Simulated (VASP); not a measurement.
These are optB88-vdW, VASP's PBE PAW potentials (set 64) (plane waves; VASP) values and carry that method's errors.

Input for VASP

INCAR:
```
# general
SYSTEM    =  C
PREC      =  Accurate
ENCUT     =  520
LREAL     =  F   # projection in real space or not
LASPH     =  T   # aspherical one-centre terms

# electronic loop
EDIFF     =  1E-7
NELM      =  100   # most electronic steps
ALGO      =  Normal   # blocked Davidson

# smearing
ISMEAR    =  0   # Gaussian
SIGMA     =  0.05   # width (eV)

# functional
GGA       =  BO
LUSE_VDW  =  T
AGGAC     =  0.0
PARAM1    =  0.1833333333
PARAM2    =  0.22

# ions
ISIF      =  2

# output
LWAVE     =  F
LCHARG    =  F
```

### KPOINTS
```
Regular mesh
0
gamma
13 13 13
```

POSCAR:
```
C
2.4772970
  0.0000000000   0.7071067342   0.7071067342
  0.7071067342   0.0000000000   0.7071067342
  0.7071067342   0.7071067342   0.0000000000
C
2
Cart
  0.0000000000   0.0000000000   0.0000000000
  0.3535533671   0.3535533671   0.3535533671
```

POTCAR, in this order: C (PBE.64 set). Program: vasp_std.

Output

OUTCAR:
```
 ion  position               nearest neighbor table
   1  0.000  0.000  0.000-   2 1.52   2 1.52   2 1.52   2 1.52
   2  0.250  0.250  0.250-   1 1.52   1 1.52   1 1.52   1 1.52
  LATTYP: Found a face centered cubic cell.
 ALAT       =     3.5034267828
 Subroutine PRICEL returns:
 Original cell was already a primitive cell.
 Subroutine GETGRP returns: Found 48 space group operations
The static configuration has the point symmetry T_d .
 The point group associated with its full space group is O_h .
The dynamic configuration has the point symmetry T_d .
 Subroutine INISYM returns: Found 48 space group operations
 Subroutine IBZKPT returns following result:
 Found     84 irreducible k-points:

 Following reciprocal coordinates:
            Coordinates               Weight
  0.000000  0.000000  0.000000      1.000000
  0.076923  0.000000  0.000000      8.000000
  0.153846  0.000000  0.000000      8.000000
  0.230769  0.000000  0.000000      8.000000
  0.307692  0.000000  0.000000      8.000000
  0.384615  0.000000  0.000000      8.000000
  0.461538  0.000000  0.000000      8.000000
  0.076923  0.076923  0.000000      6.000000
  0.153846  0.076923  0.000000     24.000000
  0.230769  0.076923  0.000000     24.000000
  0.307692  0.076923  0.000000     24.000000
  0.384615  0.076923  0.000000     24.000000
  0.461538  0.076923  0.000000     24.000000
 -0.461538  0.076923  0.000000     24.000000
 -0.384615  0.076923  0.000000     24.000000
 -0.307692  0.076923  0.000000     24.000000
 -0.230769  0.076923  0.000000     24.000000
 -0.153846  0.076923  0.000000     24.000000
 -0.076923  0.076923  0.000000     12.000000
  0.153846  0.153846  0.000000      6.000000
  0.230769  0.153846  0.000000     24.000000
  0.307692  0.153846  0.000000     24.000000
  0.384615  0.153846  0.000000     24.000000
  0.461538  0.153846  0.000000     24.000000
 -0.461538  0.153846  0.000000     24.000000
 -0.384615  0.153846  0.000000     24.000000
 -0.307692  0.153846  0.000000     24.000000
 -0.230769  0.153846  0.000000     24.000000
 -0.153846  0.153846  0.000000     12.000000
  0.230769  0.230769  0.000000      6.000000
  0.307692  0.230769  0.000000     24.000000
  0.384615  0.230769  0.000000     24.000000
  0.461538  0.230769  0.000000     24.000000
 -0.461538  0.230769  0.000000     24.000000
 -0.384615  0.230769  0.000000     24.000000
 -0.307692  0.230769  0.000000     24.000000
 -0.230769  0.230769  0.000000     12.000000
  0.307692  0.307692  0.000000      6.000000
  0.384615  0.307692  0.000000     24.000000
  0.461538  0.307692  0.000000     24.000000
   k-points           NKPTS =     84   k-points in BZ     NKDIM =     84   number of bands    NBANDS=      8
   number of dos      NEDOS =    301   number of ions     NIONS =      2
   total plane-waves  NPLWV =   5832
   dimension x,y,z NGX =    18 NGY =   18 NGZ =   18
   dimension x,y,z NGXF=    36 NGYF=   36 NGZF=   36
   ions per type =               2
   PREC   = accura    normal or accurate (medium, high low for compatibility)
   ISTART =      0    job   : 0-new  1-cont  2-samecut
   ICHARG =      2    charge: 1-file 2-atom 10-const
   ISPIN  =      1    spin polarized calculation?
   LNONCOLLINEAR =      F non collinear calculations
   LSORBIT =      F    spin-orbit coupling
   INIWAV =      1    electr: 0-lowe 1-rand  2-diag
   ENCUT  =  520.0 eV  38.22 Ry    6.18 a.u.   4.61  4.61  4.61*2*pi/ulx,y,z
   NELM   =    100;   NELMIN=  2; NELMDL= -5     # of ELM steps
   EDIFF  = 0.1E-06   stopping-criterion for ELM
   LREAL  =      F    real-space projection
   NLSPLINE    = F    spline interpolate recip. space projectors
...
```

File OSZICAR:
```
       N       E                     dE             d eps       ncg     rms          rms(c)
DAV:   1     0.227533576476E+01    0.22753E+01   -0.52245E+03  1416   0.998E+02
DAV:   2    -0.165132512357E+02   -0.18789E+02   -0.18134E+02  2192   0.114E+02
DAV:   3    -0.166235570918E+02   -0.11031E+00   -0.11031E+00  1432   0.112E+01
DAV:   4    -0.166237101167E+02   -0.15302E-03   -0.15302E-03  1936   0.433E-01
DAV:   5    -0.166237101558E+02   -0.39165E-07   -0.39165E-07  1384   0.476E-03    0.601E+00
DAV:   6    -0.160140577590E+02    0.60965E+00   -0.49356E-01  1416   0.575E+00    0.356E+00
DAV:   7    -0.158011490741E+02    0.21291E+00   -0.60258E-01  1632   0.635E+00    0.836E-01
DAV:   8    -0.158022350353E+02   -0.10860E-02   -0.22559E-03  1376   0.589E-01    0.381E-02
DAV:   9    -0.158022585920E+02   -0.23557E-04   -0.24436E-05  1672   0.619E-02    0.358E-02
DAV:  10    -0.158022650518E+02   -0.64599E-05   -0.64842E-06  1440   0.327E-02    0.642E-03
DAV:  11    -0.158022650506E+02    0.12633E-08   -0.21703E-07  1848   0.433E-03
   1 F= -.15802265E+02 E0= -.15802265E+02  d E =-.520389E-23
```

**OUTCAR**
```
------------------------ aborting loop because EDIFF is reached ----------------------------------------
  FORCE on cell =-STRESS in cart. coord.  units (eV):
  Direction    XX          YY          ZZ          XY          YZ          ZX
  --------------------------------------------------------------------------------------
  Total        1.9980923      1.9980923      1.9980923      0.0000000     -0.0000000     -0.0000000
  in kB      297.7878518    297.7878518    297.7878518      0.0000000     -0.0000000     -0.0000000
  external PRESSURE =     297.7878518 kB  Pullay stress =       0.0000000 kB
  volume of cell :       10.75
      direct lattice vectors                 reciprocal lattice vectors
     0.000000000  1.751713391  1.751713391    -0.285434822  0.285434822  0.285434822
     1.751713391  0.000000000  1.751713391     0.285434822 -0.285434822  0.285434822
     1.751713391  1.751713391  0.000000000     0.285434822  0.285434822 -0.285434822
 POSITION                                       TOTAL-FORCE (eV/Angst)
 -----------------------------------------------------------------------------------
      0.00000      0.00000      0.00000         0.000000      0.000000      0.000000
      0.87586      0.87586      0.87586        -0.000000     -0.000000     -0.000000
 -----------------------------------------------------------------------------------
    total drift:                               -0.000000     -0.000000     -0.000000
  FREE ENERGIE OF THE ION-ELECTRON SYSTEM (eV)
  ---------------------------------------------------
  free  energy   TOTEN  =       -15.8022650506 eV

  energy  without entropy=      -15.8022650506  energy(sigma->0) =      -15.80226505
```
(Selected blocks of OUTCAR.)

The compound is C in the diamond structure. This cell is one point of a volume scan, at 0.94 of the reference volume.
